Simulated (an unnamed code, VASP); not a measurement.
# Hf2BAsCO2 (honeycomb BAs under Hf2CO2 MXene, AB) in two plane-wave programs

One calculation is typed for both programs; each brings its own data sets. How far apart do they land? Of the first pair: The structure shown is the start of the unnamed-code relaxation below; VASP solves that cell, so the two are compared at the walk's first step.

Calculated with the unnamed code; plane waves, with VASP 6.6.1 beside it; PBE with D3(BJ).

## (1) Starting point

The cell holds 7 atoms: 1 As, 1 B, 2 O, 2 Hf and 1 C. Cell: a = 3.340 Å, b = 3.340 Å, c = 46.803 Å, α = 90.0°, β = 90.0°, γ = 120.0°. Vacuum lies along c.

As a file:

```cif
data_structure
_symmetry_space_group_name_H-M 'P 1'
_symmetry_Int_Tables_number 1
_cell_length_a 3.3395
_cell_length_b 3.3395
_cell_length_c 46.8029
_cell_angle_alpha 90.000
_cell_angle_beta 90.000
_cell_angle_gamma 120.000
_cell_volume 452.03
loop_
_atom_site_label
_atom_site_type_symbol
_atom_site_fract_x
_atom_site_fract_y
_atom_site_fract_z
_atom_site_occupancy
As1 As 0.66667 0.33333 0.41557 1
B2 B 0.33333 0.66667 0.41557 1
O3 O 0.66667 0.33333 0.47860 1
O4 O 0.00000 0.00000 0.58443 1
Hf5 Hf 0.00000 0.00000 0.50379 1
Hf6 Hf 0.66667 0.33333 0.55924 1
C7 C 0.33333 0.66667 0.53152 1
```

## (2) the unnamed code: relaxation, PBE with D3(BJ)

The unnamed code runs on its default PAW (the set named soft_2) files.

The two programs are compared at the cell with which this relaxation starts, whose forces are those of its first step.

Contents of input.yaml:

```yaml
crystal:
  lattice:
    - [3.3395, 0.0, 0.0]
    - [-1.66975, 2.8920918359, 0.0]
    - [0.0, 0.0, 46.8029467937]
  atoms:
    - { symbol: As, position: [0.6666666667, 0.3333333333, 0.4155721238] }
    - { symbol: B, position: [0.3333333333, 0.6666666667, 0.4155721238] }
    - { symbol: O, position: [0.6666666667, 0.3333333333, 0.4786023431] }
    - { symbol: Hf, position: [0.0, 0.0, 0.5037871168] }
    - { symbol: C, position: [0.3333333333, 0.6666666667, 0.5315151097] }
    - { symbol: Hf, position: [0.6666666667, 0.3333333333, 0.5592431025] }
    - { symbol: O, position: [0.0, 0.0, 0.5844278762] }
  periodic: [true, true, false]
kpoints:
  mp_grid: { grid: [12, 12, 1] }
hamiltonian:
  xc: pbe
  dispersion: d3bj
scf:
  occupations: { method: fermi_dirac, width: 0.05 }
  convergence: { dr2_threshold: 1.0e-09 }
relax:
  f_tol: 0.004
  max_steps: 90
  cell: {}
output:
  write_potential: true
  write_density: true
  volumetric_format: npy
```

Started as:

```console
$ dft run input.yaml --threads 2 --pin off --max-ram 4096MiB --backend cpu --events-out ev --progress --plain --runs-dir out
```

Numbers of over 12 decimals in the logs are rounded to 6 here.

Output:

```text
Warning: relax.cell: scf.convergence.dr2_threshold = 1e-9 eV is looser than the 2.18398171493e-10 eV advised for a relaxation that steers and ends on the stress (1e-10 eV for each atom of the cell: 7, times the square of relax.cell.stress_2d_tol = 0.05 N/m over 17.9 Å (the atoms' height at the walk's start and 5 Å past either face), 2.793e-2 GPa, over a crystal's default 0.05). What an SCF threshold leaves in a stress goes as its square root, and in the free energy as the threshold itself, and one threshold admits the most on a small cell: [figures from the program's tests cut] Set scf.convergence.dr2_threshold to 2.18398171493e-10 eV or tighter. [rest of the remark cut]
Engine: dft, x86_64-unknown-linux-gnu
Pseudopotentials: kind: paw
Pseudopotential: As, paw, valence charge 15, recommended cutoff 420 eV (normal), As.paw
Pseudopotential: B, paw, valence charge 3, recommended cutoff 420 eV (normal), B.paw
Pseudopotential: O, paw, valence charge 6, recommended cutoff 420 eV (normal), O.paw
Pseudopotential: Hf, paw, valence charge 26, recommended cutoff 420 eV (normal), Hf.paw
Pseudopotential: C, paw, valence charge 4, recommended cutoff 420 eV (normal), C.paw
Functional definition: PBE
  parameter kappa = 0.804
  parameter beta = 0.066725
  exchange = pbe_x(kappa = kappa, mu = beta*pi^2/3)
  correlation = pbe_c(beta = beta)
Crystal: 7 atoms, lattice volume = 452.029 Å³
Basis set: ecut = 420 eV, 8953 PW (Γ), exchange–correlation on 48×48×640 points (8 copies of the dense FFT grid, shifted against one another)
Bands: 52, of which v1, the nominal top of the filled ones, is band 43 counted from 1 (42 counted from 0)
Symmetry: 6 space group operations
Space group: P3m1 (ITA 156), of the structure as read, at distance tolerance 7.7e-5 Å
k-points: 19 of 144 (time reversal used)
Non-local potential: As, projectors of the file, l = 0: 2, l = 1: 2, l = 2: 3, l = 3: 1
Non-local potential: B, projectors of the file, l = 0: 2, l = 1: 2, l = 2: 1
Non-local potential: O, projectors of the file, l = 0: 2, l = 1: 2, l = 2: 1
Non-local potential: Hf, projectors of the file, l = 0: 3, l = 1: 2, l = 2: 2, l = 3: 3
Non-local potential: C, projectors of the file, l = 0: 2, l = 1: 2, l = 2: 1
PAW form: soft (Blöchl's): semilocal exchange-correlation on the pseudo side does not see the compensation charge
PAW one-centre angular grid: As, 590 points (default); XC on 64 Gauss nodes
PAW one-centre angular grid: B, 110 points (default); XC on 64 Gauss nodes
PAW one-centre angular grid: O, 110 points (default); XC on 64 Gauss nodes
PAW one-centre angular grid: Hf, 590 points (default); XC on 64 Gauss nodes
PAW one-centre angular grid: C, 110 points (default); XC on 64 Gauss nodes
Initial density: superposition of atomic densities (neutral atoms: chi_scale 0, normalization atom), corrected by the library's trained network
Initial wavefunctions: pseudopotential atomic-orbital guess
Functional: x = pbe(κ = 0.804, μ = 0.219515), c = pbe(β = 0.066725)
SCF iter   1: F=—  HF=-37846.581191 eV  |F-HF|=—  |Δ(HF+E_count)|=         —  Δρ=3.14e-3  dr2=5.27e-1  ethr=1.77e-3  ⟨swp⟩=12.0  Hψ=6029  notcnv=0  defer=19
preconditioner: auto → LDOS  [insulator: Δε(μ)=0.576 eV  Ē_g=12.624 eV  σ=0.050 eV  W_gap=0.53  n_scr=30 (ndim 8)  ℏωp=13.5 eV  f_vac=0.761  D(μ)=0.39/eV (n_scr^D=4)  ε∞_Penn≈2.1  β→1.0]
SCF iter   2: F=—  HF=-37846.605935 eV  |F-HF|=—  |Δ(HF+E_count)|=   2.47e-2  Δρ=5.73e-3  dr2=1.07e0  ethr=6.13e-4  ⟨swp⟩=4.5  Hψ=1944  notcnv=0  defer=48
SCF iter   3: F=—  HF=-37846.536126 eV  |F-HF|=—  |Δ(HF+E_count)|=   6.98e-2  Δρ=2.15e-3  dr2=4.96e-2  ethr=6.13e-4  ⟨swp⟩=3.2  Hψ=1440  notcnv=0  defer=46
SCF iter   4: F=—  HF=-37846.533328 eV  |F-HF|=—  |Δ(HF+E_count)|=   2.80e-3  Δρ=1.50e-3  dr2=4.17e-2  ethr=5.77e-5  ⟨swp⟩=3.4  Hψ=2037  notcnv=0  defer=45
SCF iter   5: F=—  HF=-37846.530227 eV  |F-HF|=—  |Δ(HF+E_count)|=   3.10e-3  Δρ=4.57e-4  dr2=2.09e-2  ethr=4.85e-5  ⟨swp⟩=2.3  Hψ=1327  notcnv=0  defer=45
SCF iter   6: F=—  HF=-37846.529573 eV  |F-HF|=—  |Δ(HF+E_count)|=   6.55e-4  Δρ=1.98e-4  dr2=5.88e-3  ethr=2.43e-5  ⟨swp⟩=1.6  Hψ=1055  notcnv=0  defer=45
SCF iter   7: F=—  HF=-37846.529465 eV  |F-HF|=—  |Δ(HF+E_count)|=   1.08e-4  Δρ=1.27e-4  dr2=5.75e-4  ethr=6.84e-6  ⟨swp⟩=2.4  Hψ=1252  notcnv=0  defer=45
[...]
iter 1 solved again at ethr=1.36e-7 eV; its pass at ethr=3.10e-3 eV (dr2=1.17e-4 eV) is discarded
SCF iter   1: F=—  HF=-37847.536354 eV  |F-HF|=—  |Δ(HF+E_count)|=         —  Δρ=1.68e-6  dr2=7.19e-9  ethr=1.36e-7  ⟨swp⟩=6.5  Hψ=11089  notcnv=0
eigensolver tolerance schedule: the retry pair's looser diagonalisation over-reported the residual by 16226.43 of it (diagonalisation noise at 2.45 of the residual, at the tolerance the schedule requests for it); recorded, not acted on — ethr = c·dr2/N_el stays at c = 1.0e-1
SCF iter   2: F=—  HF=-37847.536247 eV  |F-HF|=—  |Δ(HF+E_count)|=   1.07e-4  Δρ=1.09e-6  dr2=4.74e-9  ethr=8.36e-12  ⟨swp⟩=7.1  Hψ=4718  notcnv=0
SCF iter   3: F=-37847.536247 eV  HF=-37847.536247 eV  |F-HF|=4.07e-10  |Δ(HF+E_count)|=  5.68e-10  Δρ=5.61e-7  dr2=8.41e-10  ethr=1.16e-12  ⟨swp⟩=19.1  Hψ=10782  notcnv=0
SCF 11 converged in 3 iterations: F = -37847.536247 eV  dr2 = 8.41e-10
relax step  11: F+E_penalty+E_count = -37847.53624682 eV  Δ(F+E_penalty+E_count) = +7.538e-5 eV  max|allowed force component| = 4.545e-4 eV/Å  Δτ_max = 0.0000 Å  P = -0.004 N/m  Ω = 440.721 Å³  fix = [c, alpha, beta]  reactions: c -0.000 N/m  stress off target by 4.36e-3 N/m on what of the cell is left free  SCF on the basis re-selected at this cell (its energy is not comparable with the rows above)  (3 SCF iters)
basis re-selected at this cell: Δ(F+E_penalty+E_count) = +7.538e-5 eV, ΔP = -0.001 N/m vs the last step (what re-selecting the basis moved, of the pressure what is left beyond the Pulay correction that the steps carried, after the strain that the cell walked since its last selection, with what the two solves' SCF thresholds leave and, on support functions, any second-order correction that the steps lacked; it is no m [...]
WARN: The output density's exchange-correlation potential varies sharply where the density is thin. Do not read a vacuum level from v_tot or v_xc, or from such a field of the output density. On a cell that repeats whose density bears no net charge and no dipole along the vacuum's axis use v_es (v_loc + v_h of the components); under efield.dipole_correction with no amplitude use v_es + v_field, which holds any externa [...]
SCF converged after 3 iterations
Free energy (F): -37847.536247 eV
Harris-Foulkes:  -37847.536247 eV  (|F-HF|=4.07e-10)
Internal energy: -37847.535876 eV  (E = F + TS)
E sigma→0 (E₀):  -37847.536061 eV
Entropy (-TS):   -0.000371 eV (-0.053 meV/atom)
Fermi energy:    -4.525052 eV
--- Per-component energies (eV) ---
  E_band       = -1953.218975
  E_kinetic    = 1432.187166
  E_local      = -627288.021288  (includes V_loc(G=0)·N_el)
  E_nonlocal   = -3021.887966
  E_hartree    = 312411.402983
  E_xc         = -906.344737
  E_vxc        = -896.726762  (∫ρ·V_xc dr)
  E_paw        = -16184.399336  (= ΣΔE_a)
  E_vpaw       = 2998.422058  (= ΣTr[D̂ρ^β])
  E_aug_tail   = 0.004881  (compensation charges beyond the density's cutoff)
  E_ewald      = 295710.921156
  E_disp       = -1.398735  (pairwise vdW)
  E_smearing   = -0.000371  (= −TS)
  E_closure    = 0.000000  (closes the sum)
  Σ components = -37847.536247   (vs F -37847.536247, Δ=0.00e0)
--- Forces (eV/Å), atoms counted from 1 ---
  atom   1  As     0.00000000     0.00000000     0.00019319
  atom   2  B      0.00000000     0.00000000     0.00000553
  atom   3  O      0.00000000    -0.00000000    -0.00014115
  atom   4  Hf     0.00000000    -0.00000000     0.00044793
  atom   5  C     -0.00000000    -0.00000000    -0.00045401
  atom   6  Hf     0.00000000     0.00000000    -0.00013160
  atom   7  O      0.00000000     0.00000000     0.00008364
  max |Σ_I F_I| component: 3.55e-6 eV/Å
--- 2D stress c σ (N/m, compression-positive) ---
       -0.004364       0.000000       0.000000
        0.000000      -0.004364       0.000000
        0.000000       0.000000      -0.000000
  P = ½ c Tr σ = -0.0044 N/m
--- Band table (eV; the first three rows and the last of 19) ---
  k-point 0: bands = [... 39 lower, -6.2304, -6.2304, -5.3619, -5.3619, -3.1523, -3.1523, -2.7502, -1.4469, ... 5 higher]
  k-point 1: bands = [... 39 lower, -6.4977, -6.4613, -5.9415, -5.6168, -3.1863, -2.8322, -2.6252, -1.4256, ... 5 higher]
  k-point 2: bands = [... 39 lower, -7.0146, -6.9928, -6.2901, -6.0693, -3.5343, -2.2495, -2.2229, -1.3966, ... 5 higher]
  k-point 18: bands = [... 39 lower, -7.7474, -7.7213, -7.6905, -4.7092, -4.0858, -2.8015, -1.9382, -1.8674, ... 5 higher]
  the weakly bound empty levels are not read free of the cell's end (no_gap_told)
--- Relaxed structure (9 steps of the walk, 9 accepted, 2 SCFs on fresh bases) ---
  F+E_penalty+E_count = -37847.53624682 eV   max|allowed force component| = 4.545e-4 eV/Å   (the final SCF, on the basis selected at the relaxed cell)
  cell:  # Å, volume = 440.7213 Å³
    - [3.297464, 0, 0]
    - [-1.648732, 2.855688, 0]
    - [0, 0, 46.8029467937]
  atoms:
    - { symbol: As, position: [0.666667, 0.333333, 0.411618] }
    - { symbol: B, position: [0.333333, 0.666667, 0.411735] }
    - { symbol: O, position: [0.666667, 0.333333, 0.484187] }
    - { symbol: Hf, position: [-1.850371707762459e-17, -3.7007434153633325e-17, 0.503784] }
    - { symbol: C, position: [0.333333, 0.666667, 0.533051] }
    - { symbol: Hf, position: [0.666667, 0.333333, 0.562339] }
    - { symbol: O, position: [-1.8503717077624478e-17, -3.700743415363342e-17, 0.582005] }
```

It took 9.9 min on 2 threads of Intel Xeon at 2.50GHz (Skylake/Cascade Lake), shared host; peak memory 0.92 GiB.

The column dr2 measures how far the density is from self-consistency, as an energy; F and HF (Harris–Foulkes) agree once it is small.

(Part 1 of 2 ends here.)

[Lines on the potential files, build, host, timing and source positions are cut from VASP's logs without a mark.]

[Logs are printed without paths, hosts, clocks, repeated set-up lines and the standing remarks that a program may print on its own settings, such as how far it seeks lower states.]

[Hosts, paths, dates, database ids (printed as entryN), source tags and the programs' standing remarks are cut or masked in the printed files.]

[VASP runs that did not converge can be left out without a line of their own.]
